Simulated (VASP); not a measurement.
Computed with PBE GGA with D3 dispersion (Becke-Johnson damping), VASP's PBE PAW potentials (set 64) (plane waves; VASP).

VASP input:

**POSCAR**
```
WSe2 on Pd
1.0
  5.6811260000   0.0000000000   0.0000000000
 -2.8405630000   4.9200000000   0.0000000000
  0.0000000000   0.0000000000  27.9813580000
Pd W Se
16 3 6
direct
  0.0000000000   0.0000000000   0.2680360000
  0.1666670000   0.3333330000   0.3482990000
  0.3333330000   0.1666670000   0.4285630000
  0.0000000000   0.0000000000   0.5088270000
  0.0000000000   0.5000000000   0.2680360000
  0.1666670000   0.8333330000   0.3482990000
  0.3333330000   0.6666670000   0.4285630000
  0.0000000000   0.5000000000   0.5088270000
  0.5000000000   0.0000000000   0.2680360000
  0.6666670000   0.3333330000   0.3482990000
  0.8333330000   0.1666670000   0.4285630000
  0.5000000000   0.0000000000   0.5088270000
  0.5000000000   0.5000000000   0.2680360000
  0.6666670000   0.8333330000   0.3482990000
  0.8333330000   0.6666670000   0.4285630000
  0.5000000000   0.5000000000   0.5088270000
  0.5000000000   0.3333330000   0.6722160000
  0.8333330000   0.0000000000   0.6722160000
  0.1666670000   0.6666670000   0.6722160000
  0.5000000000   0.6666670000   0.7319640000
  0.5000000000   0.6666670000   0.6124680000
  0.8333330000   0.3333330000   0.7319640000
  0.8333330000   0.3333330000   0.6124680000
  0.1666670000   0.0000000000   0.7319640000
  0.1666670000   0.0000000000   0.6124680000
```

### KPOINTS
```
Automatic mesh
0
Gamma
5 5 1
0 0 0
```

INCAR:
```
# general
SYSTEM  = WSe2 on Pd
PREC    = Normal
ENCUT   = 350
LREAL   = Auto
LASPH   = .TRUE.
SYMPREC = 1E-4

# electronic loop
EDIFF   = 1E-5
NELM    = 100
NELMIN  = 4
ALGO    = Normal
LMAXMIX = 6

# smearing
ISMEAR  = 1
SIGMA   = 0.1

# functional
GGA     = PE
IVDW    = 12

# ions
IBRION  = 2
NSW     = 70
ISIF    = 2
EDIFFG  = -0.03

# output
LWAVE   = .TRUE.
LCHARG  = .FALSE.

# other
LDIPOL  = .TRUE.
IDIPOL  = 3
DIPOL   = 0.5 0.5 0.5
```

POTCAR, in this order: Pd W Se (PBE.64 set). Program: vasp_std.

Output

**OUTCAR**
```
 ion  position               nearest neighbor table
   1  0.000  0.000  0.268-  14 2.78   2 2.78   6 2.78   9 2.84   9 2.84   5 2.84   5 2.84  13 2.84
                            13 2.84
   2  0.167  0.333  0.348-  13 2.78   1 2.78   5 2.78   3 2.78  11 2.78   7 2.78  10 2.84  10 2.84
                            14 2.84   6 2.84   6 2.84  14 2.84
   3  0.333  0.167  0.429-   2 2.78   4 2.78  16 2.78  12 2.78  10 2.78   6 2.78  11 2.84  11 2.84
                             7 2.84   7 2.84  15 2.84  15 2.84
   4  0.000  0.000  0.509-   3 2.78  15 2.78  11 2.78  12 2.84  12 2.84  16 2.84   8 2.84   8 2.84
                            16 2.84  25 3.05
   5  0.000  0.500  0.268-  10 2.78   6 2.78   2 2.78  13 2.84  13 2.84   9 2.84   1 2.84   1 2.84
                             9 2.84
   6  0.167  0.833  0.348-   9 2.78   5 2.78   1 2.78   7 2.78  15 2.78   3 2.78  14 2.84  14 2.84
                            10 2.84   2 2.84   2 2.84  10 2.84
   7  0.333  0.667  0.429-   6 2.78   8 2.78  12 2.78  16 2.78  14 2.78   2 2.78  15 2.84  15 2.84
                            11 2.84   3 2.84   3 2.84  11 2.84
   8  0.000  0.500  0.509-   7 2.78  11 2.78  15 2.78  16 2.84  16 2.84  12 2.84   4 2.84   4 2.84
                            12 2.84  23 3.05
   9  0.500  0.000  0.268-   6 2.78  10 2.78  14 2.78   1 2.84   1 2.84   5 2.84  13 2.84  13 2.84
                             5 2.84
  10  0.667  0.333  0.348-   5 2.78   9 2.78  13 2.78  11 2.78   3 2.78  15 2.78   2 2.84   2 2.84
                             6 2.84  14 2.84  14 2.84   6 2.84
  11  0.833  0.167  0.429-  10 2.78  12 2.78   8 2.78   4 2.78   2 2.78  14 2.78   3 2.84   3 2.84
                            15 2.84  15 2.84   7 2.84   7 2.84
  12  0.500  0.000  0.509-  11 2.78   7 2.78   3 2.78   4 2.84   4 2.84  16 2.84  16 2.84   8 2.84
                             8 2.84
  13  0.500  0.500  0.268-   2 2.78  14 2.78  10 2.78   5 2.84   5 2.84   9 2.84   9 2.84   1 2.84
                             1 2.84
  14  0.667  0.833  0.348-   1 2.78  13 2.78   9 2.78  15 2.78   7 2.78  11 2.78   6 2.84   6 2.84
                             2 2.84  10 2.84  10 2.84   2 2.84
  15  0.833  0.667  0.429-  14 2.78  16 2.78   4 2.78   8 2.78   6 2.78  10 2.78   7 2.84   7 2.84
                            11 2.84  11 2.84   3 2.84   3 2.84
  16  0.500  0.500  0.509-  15 2.78   3 2.78   7 2.78   8 2.84   8 2.84   4 2.84  12 2.84  12 2.84
                             4 2.84  21 3.05
  17  0.500  0.333  0.672-  22 2.53  23 2.53  24 2.53  25 2.53  20 2.53  21 2.53  18 3.28  19 3.28
                            18 3.28  19 3.28  19 3.28  18 3.28
  18  0.833  0.000  0.672-  20 2.53  21 2.53  22 2.53  23 2.53  24 2.53  25 2.53  17 3.28  19 3.28
                            17 3.28  19 3.28  17 3.28  19 3.28
  19  0.167  0.667  0.672-  20 2.53  21 2.53  24 2.53  25 2.53  22 2.53  23 2.53  18 3.28  17 3.28
                            18 3.28  17 3.28  17 3.28  18 3.28
  20  0.500  0.667  0.732-  19 2.53  18 2.53  17 2.53
...
```

### OSZICAR
```
...
DAV:   1    -0.144364937192E+03    0.18391E-02   -0.14184E+00  1280   0.279E+00    0.221E-01
DAV:   2    -0.144379404918E+03   -0.14468E-01   -0.64506E-02  1504   0.889E-01    0.130E+00
DAV:   3    -0.144367614188E+03    0.11791E-01   -0.53961E-02  1568   0.895E-01    0.394E-01
DAV:   4    -0.144367485524E+03    0.12866E-03   -0.13146E-02  1512   0.416E-01    0.337E-01
DAV:   5    -0.144366766828E+03    0.71870E-03   -0.34973E-03  1504   0.217E-01    0.112E-01
DAV:   6    -0.144366765390E+03    0.14386E-05   -0.44853E-04  1472   0.114E-01    0.954E-02
DAV:   7    -0.144366967905E+03   -0.20252E-03   -0.74379E-04  1544   0.141E-01    0.160E-01
DAV:   8    -0.144366713867E+03    0.25404E-03   -0.68297E-04  1568   0.127E-01    0.530E-02
DAV:   9    -0.144366726046E+03   -0.12178E-04   -0.12513E-04  1448   0.550E-02    0.232E-02
DAV:  10    -0.144366727787E+03   -0.17410E-05   -0.34472E-05   848   0.304E-02
  24 F= -.15701151E+03 E0= -.15700386E+03  d E =-.151288E-01
       N       E                     dE             d eps       ncg     rms          rms(c)
DAV:   1    -0.144366078360E+03    0.64769E-03   -0.14179E-01  1280   0.882E-01    0.727E-02
DAV:   2    -0.144366421690E+03   -0.34333E-03   -0.32639E-03  1448   0.180E-01    0.157E-01
DAV:   3    -0.144366766984E+03   -0.34529E-03   -0.34256E-03  1528   0.210E-01    0.264E-01
DAV:   4    -0.144366432113E+03    0.33487E-03   -0.33951E-03  1584   0.222E-01    0.159E-01
DAV:   5    -0.144366257423E+03    0.17469E-03   -0.58163E-04  1504   0.906E-02    0.378E-02
DAV:   6    -0.144366261599E+03   -0.41756E-05   -0.54319E-05   968   0.355E-02
  25 F= -.15701159E+03 E0= -.15700393E+03  d E =-.152070E-01
       N       E                     dE             d eps       ncg     rms          rms(c)
DAV:   1    -0.144360786366E+03    0.54711E-02   -0.47892E+00  1280   0.513E+00    0.401E-01
DAV:   2    -0.144377831751E+03   -0.17045E-01   -0.12429E-01  1456   0.115E+00    0.126E+00
DAV:   3    -0.144384929778E+03   -0.70980E-02   -0.14276E-01  1584   0.141E+00    0.155E+00
DAV:   4    -0.144369520187E+03    0.15410E-01   -0.95973E-02  1616   0.117E+00    0.614E-01
DAV:   5    -0.144367106082E+03    0.24141E-02   -0.10416E-02  1504   0.374E-01    0.228E-01
DAV:   6    -0.144367030634E+03    0.75448E-04   -0.16244E-03  1448   0.192E-01    0.172E-01
DAV:   7    -0.144367045413E+03   -0.14779E-04   -0.15397E-03  1456   0.163E-01    0.148E-01
DAV:   8    -0.144366905927E+03    0.13949E-03   -0.11835E-03  1456   0.173E-01    0.749E-02
DAV:   9    -0.144366944260E+03   -0.38333E-04   -0.46359E-04  1504   0.105E-01    0.917E-02
DAV:  10    -0.144366863958E+03    0.80303E-04   -0.19270E-04  1344   0.699E-02    0.154E-02
DAV:  11    -0.144366889419E+03   -0.25461E-04   -0.67130E-05   864   0.380E-02    0.469E-02
DAV:  12    -0.144366872939E+03    0.16480E-04   -0.34539E-05   808   0.269E-02    0.196E-02
DAV:  13    -0.144366870742E+03    0.21963E-05   -0.14540E-05   800   0.171E-02
  26 F= -.15701590E+03 E0= -.15700790E+03  d E =-.431250E-02
       N       E                     dE             d eps       ncg     rms          rms(c)
DAV:   1    -0.144366866025E+03    0.69138E-05   -0.97563E-06   696   0.999E-03    0.313E-03
DAV:   2    -0.144366869370E+03   -0.33449E-05   -0.11411E-05   752   0.127E-02    0.207E-02
DAV:   3    -0.144366866255E+03    0.31148E-05   -0.13152E-05   736   0.143E-02    0.601E-03
DAV:   4    -0.144366866266E+03   -0.10437E-07   -0.18869E-06   672   0.602E-03
  27 F= -.15701590E+03 E0= -.15700792E+03  d E =-.431267E-02
       N       E                     dE             d eps       ncg     rms          rms(c)
DAV:   1    -0.144365756154E+03    0.11101E-02   -0.60271E-01  1280   0.184E+00    0.152E-01
DAV:   2    -0.144366844113E+03   -0.10880E-02   -0.11386E-02  1456   0.325E-01    0.215E-01
DAV:   3    -0.144368314076E+03   -0.14700E-02   -0.10271E-02  1536   0.354E-01    0.496E-01
DAV:   4    -0.144367199045E+03    0.11150E-02   -0.10057E-02  1648   0.382E-01    0.302E-01
DAV:   5    -0.144366554745E+03    0.64430E-03   -0.24958E-03  1568   0.184E-01    0.794E-02
DAV:   6    -0.144366668048E+03   -0.11330E-03   -0.30938E-04  1560   0.855E-02    0.108E-01
DAV:   7    -0.144366673226E+03   -0.51782E-05   -0.37779E-04  1512   0.997E-02    0.967E-02
DAV:   8    -0.144366583889E+03    0.89337E-04   -0.36379E-04  1552   0.909E-02    0.366E-02
DAV:   9    -0.144366596275E+03   -0.12385E-04   -0.97084E-05  1144   0.430E-02    0.334E-02
DAV:  10    -0.144366592926E+03    0.33493E-05   -0.16829E-05   752   0.217E-02
  28 F= -.15701736E+03 E0= -.15700934E+03  d E =-.146235E-02
       N       E                     dE             d eps       ncg     rms          rms(c)
DAV:   1    -0.144365843192E+03    0.75308E-03   -0.11150E-01  1280   0.794E-01    0.692E-02
DAV:   2    -0.144366886921E+03   -0.10437E-02   -0.47294E-03  1528   0.244E-01    0.349E-01
DAV:   3    -0.144366239924E+03    0.64700E-03   -0.59499E-03  1624   0.294E-01    0.190E-01
DAV:   4    -0.144366040865E+03    0.19906E-03   -0.11481E-03  1536   0.127E-01    0.947E-02
DAV:   5    -0.144365993944E+03    0.46921E-04   -0.28535E-04  1376   0.539E-02    0.344E-02
DAV:   6    -0.144366011638E+03   -0.17693E-04   -0.58617E-05  1064   0.379E-02    0.397E-02
DAV:   7    -0.144366011758E+03   -0.12068E-06   -0.68464E-05  1000   0.383E-02
  29 F= -.15701753E+03 E0= -.15700941E+03  d E =-.162765E-02
       N       E                     dE             d eps       ncg     rms          rms(c)
DAV:   1    -0.144363914527E+03    0.20971E-02   -0.64265E-01  1280   0.190E+00    0.148E-01
DAV:   2    -0.144368325760E+03   -0.44112E-02   -0.20821E-02  1512   0.517E-01    0.681E-01
DAV:   3    -0.144365540456E+03    0.27853E-02   -0.22756E-02  1592   0.581E-01    0.355E-01
DAV:   4    -0.144365087864E+03    0.45259E-03   -0.39584E-03  1528   0.240E-01    0.228E-01
DAV:   5    -0.144364834345E+03    0.25352E-03   -0.16557E-03  1528   0.152E-01    0.129E-01
DAV:   6    -0.144364774291E+03    0.60054E-04   -0.31380E-04  1520   0.863E-02    0.727E-02
DAV:   7    -0.144364854470E+03   -0.80179E-04   -0.55533E-04  1592   0.106E-01    0.950E-02
DAV:   8    -0.144364761090E+03    0.93380E-04   -0.27445E-04  1552   0.767E-02    0.366E-02
DAV:   9    -0.144364758570E+03    0.25196E-05   -0.80014E-05  1000   0.428E-02
  30 F= -.15701827E+03 E0= -.15701007E+03  d E =-.739205E-03
       N       E                     dE             d eps       ncg     rms          rms(c)
DAV:   1    -0.144364703798E+03    0.57292E-04   -0.50679E-04  1320   0.552E-02    0.149E-02
DAV:   2    -0.144365194771E+03   -0.49097E-03   -0.15291E-03  1392   0.146E-01    0.249E-01
DAV:   3    -0.144364679676E+03    0.51510E-03   -0.13304E-03  1360   0.136E-01    0.157E-02
DAV:   4    -0.144364701530E+03   -0.21854E-04   -0.19569E-05   824   0.188E-02    0.108E-02
DAV:   5    -0.144364704075E+03   -0.25446E-05   -0.10883E-05   760   0.128E-02
  31 F= -.15701827E+03 E0= -.15701008E+03  d E =-.740222E-03
       N       E                     dE             d eps       ncg     rms          rms(c)
DAV:   1    -0.144363144461E+03    0.15571E-02   -0.24920E-01  1280   0.119E+00    0.891E-02
DAV:   2    -0.144364798295E+03   -0.16538E-02   -0.82145E-03  1512   0.314E-01    0.430E-01
DAV:   3    -0.144363986654E+03    0.81164E-03   -0.94552E-03  1552   0.375E-01    0.277E-01
DAV:   4    -0.144363500854E+03    0.48580E-03   -0.24458E-03  1544   0.188E-01    0.104E-01
DAV:   5    -0.144363459077E+03    0.41776E-04   -0.36358E-04  1432   0.690E-02    0.554E-02
DAV:   6    -0.144363469228E+03   -0.10150E-04   -0.63044E-05  1168   0.438E-02    0.550E-02
DAV:   7    -0.144363497947E+03   -0.28719E-04   -0.15864E-04  1480   0.603E-02    0.741E-02
DAV:   8    -0.144363448163E+03    0.49783E-04   -0.16869E-04  1320   0.600E-02    0.228E-02
DAV:   9    -0.144363454316E+03   -0.61525E-05   -0.37393E-05   784   0.253E-02
  32 F= -.15701866E+03 E0= -.15701046E+03  d E =-.396567E-03
```

### OUTCAR
```
------------------------ aborting loop because EDIFF is reached ----------------------------------------
 Edisp (eV)  -12.65521
  FORCE on cell =-STRESS in cart. coord.  units (eV):
  Direction    XX          YY          ZZ          XY          YZ          ZX
  --------------------------------------------------------------------------------------
  Total     -19.52420   -19.52420    -2.84162    -0.00000     0.00000     0.00000
  in kB     -39.99590   -39.99591    -5.82115    -0.00000     0.00000     0.00000
  external pressure =      -28.60 kB  Pullay stress =        0.00 kB
  volume of cell :      782.11
      direct lattice vectors                 reciprocal lattice vectors
     5.681126000  0.000000000  0.000000000     0.176021444  0.101626016  0.000000000
    -2.840563000  4.920000000  0.000000000     0.000000000  0.203252033  0.000000000
     0.000000000  0.000000000 27.981358000     0.000000000  0.000000000  0.035738080
 POSITION                                       TOTAL-FORCE (eV/Angst)
 -----------------------------------------------------------------------------------
      5.67958      0.00192      7.77936         0.002609     -0.002621      0.013989
      0.00000      1.64000      9.99379        -0.000000     -0.000000     -0.001004
      1.43432      0.85046     12.15885         0.007548     -0.001283     -0.003132
      0.04132      0.00169     14.37199         0.001476      0.001638      0.005203
     -1.41785      2.46038      7.77936        -0.003574     -0.000949      0.013989
     -1.42535      4.10888      9.99010         0.001488     -0.001130      0.000306
     -0.03340      3.27693     12.15885        -0.002663      0.007179     -0.003132
      4.24165      2.42337     14.37199         0.000681     -0.002098      0.005203
      2.84056      0.00000      7.78382        -0.000000     -0.000000      0.012784
      2.85079      1.63995      9.99010        -0.001723     -0.000723      0.000306
      4.28020      0.79262     12.15885        -0.004885     -0.005896     -0.003132
      2.84056      0.00000     14.35726        -0.000000     -0.000000      0.027716
      1.41940      2.45770      7.77936         0.000965      0.003570      0.013989
      1.41513      4.09117      9.99010         0.000235      0.001853      0.000306
      2.84056      3.28000     12.14844        -0.000000     -0.000000     -0.010079
      1.39816      2.49494     14.37199        -0.002157      0.000459      0.005203
      1.89257      1.64071     18.44889        -0.010179      0.016136     -0.008830
      4.73546      0.00063     18.44889         0.019063      0.000747     -0.008830
     -0.94690      3.27866     18.44889        -0.008885     -0.016883     -0.008830
      0.94776      3.27873     20.13195         0.001574     -0.003860     -0.005007
      0.94639      3.28205     16.75342         0.005763     -0.015111     -0.012335
      3.78807      1.64142     20.13195         0.002556      0.003293     -0.005007
      3.78587      1.63857     16.75342         0.010205      0.012546     -0.012335
     -1.89526      4.91985     20.13195        -0.004130      0.000567     -0.005007
     -1.89170      4.91938     16.75342        -0.015968      0.002565     -0.012335
 -----------------------------------------------------------------------------------
    total drift:                                0.000030      0.000026     -0.011267
  FREE ENERGIE OF THE ION-ELECTRON SYSTEM (eV)
  ---------------------------------------------------
  free  energy   TOTEN  =      -157.0186648305 eV

  energy  without entropy=     -156.9940560579  energy(sigma->0) =     -157.01046191

 reached required accuracy - stopping structural energy minimisation
```
(Selected blocks of OUTCAR.)

### CONTCAR
```
WSe2 on Pd
   1.00000000000000
     5.6811259999999999    0.0000000000000000    0.0000000000000000
    -2.8405629999999999    4.9199999999999999    0.0000000000000000
     0.0000000000000000    0.0000000000000000   27.9813580000000002
  Pd              W               Se
    16     3     6
Direct
     0.9999219853346014    0.0003894340389054    0.2780195306911111
     0.1666669999999968    0.3333330000000032    0.3571587134314728
     0.3388992369222341    0.1728570914401171    0.4345339288125382
     0.0074447465155642    0.0003434492884946    0.5136272121195826
     0.0004674487043039    0.5000780146653985    0.2780195306911111
     0.1666770149062172    0.8351374481149628    0.3570270469319635
     0.3271429085598829    0.6660431454821073    0.4345339288125382
     0.9928987027729301    0.4925552534844358    0.5136272121195826
     0.5000000000000000    0.0000000000000000    0.2781789387464781
     0.6684614332087360    0.3333229850937828    0.3570270469319635
     0.8339568545178927    0.1611007630777660    0.4345339288125382
     0.5000000000000000    0.0000000000000000    0.5131010601649389
     0.4996105659610946    0.4995325512956962    0.2780195306911111
     0.6648625518850372    0.8315385667912640    0.3570270469319635
     0.8333330000000032    0.6666669999999968    0.4341620204844842
     0.4996565507115052    0.5071012972270699    0.5136272121195826
     0.4998721166966112    0.3334781445006897    0.6593278147182651
     0.8336060278040788    0.0001278833033888    0.6593278147182651
     0.1665218554993103    0.6663939721959212    0.6593278147182651
     0.5000298085735901    0.6664083673143969    0.7194772275289065
     0.5001270019483121    0.6670837784167036    0.5987349949218289
     0.8335916326856031    0.3336214412591934    0.7194772275289065
     0.8329162215832964    0.3330432235316085    0.5987349949218289
     0.1663785587408066    0.9999701914264097    0.7194772275289065
     0.1669567764683913    0.9998729980516878    0.5987349949218289
```

File OUTCAR:
```
 val. band max:        1.9791488011   @ k =   0.0000   0.0000   0.0000

 cond. band min:       1.9848297201   @ k =   0.4000   0.2000   0.0000


 Fermi energy:         1.9824711454

 k-point     1 :       0.0000    0.0000    0.0000
  band No.  band energies     occupation
      1     -13.6328      2.00000
      2     -12.4439      2.00000
      3     -11.4660      2.00000
      4     -11.4660      2.00000
      5     -11.0525      2.00000
      6     -11.0525      2.00000
      7      -5.4516      2.00000
      8      -4.3244      2.00000
      9      -4.2336      2.00000
     10      -4.2052      2.00000
     11      -4.1299      2.00000
     12      -4.1299      2.00000
     13      -3.3964      2.00000
     14      -3.3964      2.00000
     15      -3.2511      2.00000
     16      -3.2275      2.00000
     17      -3.2201      2.00000
     18      -2.8373      2.00000
     19      -2.8002      2.00000
     20      -2.8002      2.00000
     21      -2.7860      2.00000
     22      -2.6647      2.00000
     23      -2.6570      2.00000
     24      -2.6570      2.00000
     25      -2.5671      2.00000
     26      -2.5472      2.00000
     27      -2.5296      2.00000
     28      -2.5296      2.00000
     29      -2.3531      2.00000
     30      -2.3531      2.00000
     31      -2.1873      2.00000
     32      -2.1284      2.00000
     33      -2.1284      2.00000
     34      -1.9604      2.00000
     35      -1.9184      2.00000
     36      -1.9184      2.00000
     37      -1.6597      2.00000
     38      -1.6545      2.00000
     39      -1.6545      2.00000
     40      -1.5755      2.00000
     41      -1.3568      2.00000
     42      -1.3568      2.00000
     43      -0.9454      2.00000
     44      -0.9454      2.00000
     45      -0.8630      2.00000
     46      -0.7106      2.00000
     47      -0.7106      2.00000
     48      -0.7014      2.00000
     49      -0.6736      2.00000
     50      -0.6736      2.00000
     51      -0.6575      2.00000
...
```

Unless said otherwise, spin-orbit coupling is left out, though it shifts the bands of the heavy elements here.

The cell is a stack of two materials on one in-plane lattice, which was held fixed: the Pd film is stretched in plane to fit WSe2, so energies, stress and levels are those of strained Pd, run without spin polarisation. The stack is a metal, and the band edges printed are only the levels next to the Fermi energy on this mesh, not a gap.
